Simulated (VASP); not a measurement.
Method: LDA (Ceperley-Alder, Perdew-Zunger) + U (Dudarev), VASP's LDA PAW potentials (set 64) (plane waves; VASP).

VASP ran on this input.

File POSCAR:
```
FeBiO3
5.4730870
  0.4947050906   0.2856181530   0.8207856005
 -0.4947050906   0.2856181530   0.8207856005
  0.0000000000  -0.5712363059   0.8207856005
Fe Bi O
2 2 6
Cart
 -0.0000000000  -0.0000000000   0.5499427681
 -0.0000000000  -0.0000000000   1.7811211688
 -0.0000000000  -0.0000000000   1.2285510661
 -0.0000000000   0.0000000000   2.4597294669
 -0.4198463163   0.0153148454   1.1118854216
  0.1966601147  -0.3712550438   1.1118854216
  0.2231862016   0.3559401984   1.1118854216
  0.2715188890   0.0703220454   1.5222782219
 -0.0748587743  -0.2703033076   1.5222782219
 -0.1966601147   0.1999812622   1.5222782219
```

**INCAR**
```
ALGO=Normal
EDIFF=1E-6
ENCUT=240
ISIF=2
ISMEAR=-1
ISPIN=2
LASPH=.TRUE.
LCHARG=.FALSE.
LDAU=.TRUE.
LDAUJ=0 0 0
LDAUL=2 -1 -1
LDAUTYPE=2
LDAUU=5.3 0 0
LMAXMIX=4
LORBIT=11
LREAL=.FALSE.
LWAVE=.FALSE.
NELM=100
PREC=Accurate
SIGMA=0.02
SYSTEM=FeBiO3
```

### KPOINTS
```
Automatic mesh
0
G
  3 3 3
```

POTCAR, in this order: Fe Bi_d O (LDA.64 set). Program: vasp_std. The INCAR's MAGMOM line, left out here, starts both Fe atoms with parallel moments of 4 μB (ferromagnetic, not the antiferromagnetic order of real BiFeO3).

What will the output report for the number of irreducible k-points (NKPTS), largest plane-wave count, number of space-group operations, FFT grid (NGX, NGY, NGZ)?

```json
{
  "number of irreducible k-points (NKPTS)": "6",
  "largest_plane_wave_count": "969",
  "number_of_space_group_operations": "6",
  "FFT grid (NGX, NGY, NGZ)": "28 × 28 × 28"
}
```

The structure comes from a computed database's FeBiO3 entry; how it stands against other phases isn't given here. The cell was not relaxed at this level, and its volume differs by -4.4 % from the start's. The k-mesh is coarse (spacing up to 0.47 per Å, 2π included), so energies from this run may not be converged in it. The run is one of a series of settings (ENCUT = 240 against the base run), some of them coarse on purpose.
